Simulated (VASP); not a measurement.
## GaF: band structure with PBE

Crystal: GaF.

```xyz
2
Lattice="0.0000 2.5770 2.5770 2.5770 0.0000 2.5770 2.5770 2.5770 0.0000" Properties=species:S:1:pos:R:3 pbc="T T T"
Ga    1.2885    1.2885    1.2885
F     0.0000    0.0000    0.0000
```

The cell was built by a generator and needn't be a form met in nature.

- Program: VASP 6.6.1
- Task: band structure
- Functional: PBE
- Potentials or basis: VASP PAW PBE potentials, release 64 (Ga_d_GW, F_GW)
- Cutoff: 600 eV
- k mesh: 9 × 9 × 9
- Occupations: fermi-dirac, width 0.05 eV
- Spin: no spin polarisation
- Further INCAR settings: ALGO = Normal; EDIFF = 1e-07; NBANDS = 17

* Pressure: 14.0 GPa
* Band gap on the k mesh: 1.00 eV, direct
* Band gap along the path: 0.78 eV, direct

Levels at the corners of the path, in eV from the valence-band top:
| point | band 7 | band 8 | band 9 | band 10 | band 11 | band 12 | band 13 | band 14 |
| --- | --- | --- | --- | --- | --- | --- | --- | --- |
| Γ | -5.59 | -5.59 | -5.59 | -5.39 | 6.67 | 6.67 | 6.67 | 11.26 |
| X | -7.72 | -6.25 | -6.25 | 0.00 | 0.78 | 6.26 | 6.26 | 6.61 |
| X | -7.72 | -6.25 | -6.25 | 0.00 | 0.78 | 6.26 | 6.26 | 6.61 |
| W | -7.54 | -6.50 | -6.38 | -0.01 | 2.12 | 4.04 | 4.96 | 9.96 |
| W | -7.54 | -6.50 | -6.38 | -0.01 | 2.12 | 4.04 | 4.96 | 9.96 |
| K | -7.59 | -6.61 | -6.11 | -0.15 | 1.73 | 4.04 | 6.36 | 8.50 |
| K | -7.59 | -6.61 | -6.11 | -0.15 | 1.73 | 4.04 | 6.36 | 8.50 |
| Γ | -5.59 | -5.59 | -5.59 | -5.39 | 6.67 | 6.67 | 6.67 | 11.26 |
| Γ | -5.59 | -5.59 | -5.59 | -5.39 | 6.67 | 6.67 | 6.67 | 11.26 |
| L | -7.93 | -5.82 | -5.82 | -1.63 | 1.69 | 6.54 | 6.54 | 10.76 |
| L | -7.93 | -5.82 | -5.82 | -1.63 | 1.69 | 6.54 | 6.54 | 10.76 |
| U | -7.59 | -6.61 | -6.11 | -0.15 | 1.73 | 4.04 | 6.36 | 8.50 |
| U | -7.59 | -6.61 | -6.11 | -0.15 | 1.73 | 4.04 | 6.36 | 8.50 |
| W | -7.54 | -6.50 | -6.38 | -0.01 | 2.12 | 4.04 | 4.96 | 9.96 |
| W | -7.54 | -6.50 | -6.38 | -0.01 | 2.12 | 4.04 | 4.96 | 9.96 |
| L | -7.93 | -5.82 | -5.82 | -1.63 | 1.69 | 6.54 | 6.54 | 10.76 |
| L | -7.93 | -5.82 | -5.82 | -1.63 | 1.69 | 6.54 | 6.54 | 10.76 |
| K | -7.59 | -6.61 | -6.11 | -0.15 | 1.73 | 4.04 | 6.36 | 8.50 |
| U | -7.59 | -6.61 | -6.11 | -0.15 | 1.73 | 4.04 | 6.36 | 8.50 |
| X | -7.72 | -6.25 | -6.25 | 0.00 | 0.78 | 6.26 | 6.26 | 6.61 |

Run time: 48 s on 1 thread of Intel(R) Xeon(R) 6975P-C (Granite Rapids) (shared host), peak memory 0.19 GiB.

Caveat: the cutoff is under 1.25 times the usual one of these potentials, so pressure, stress and relaxed cells hold a basis-set (Pulay) error; the mesh misses the band edges, which the band path finds closer together.
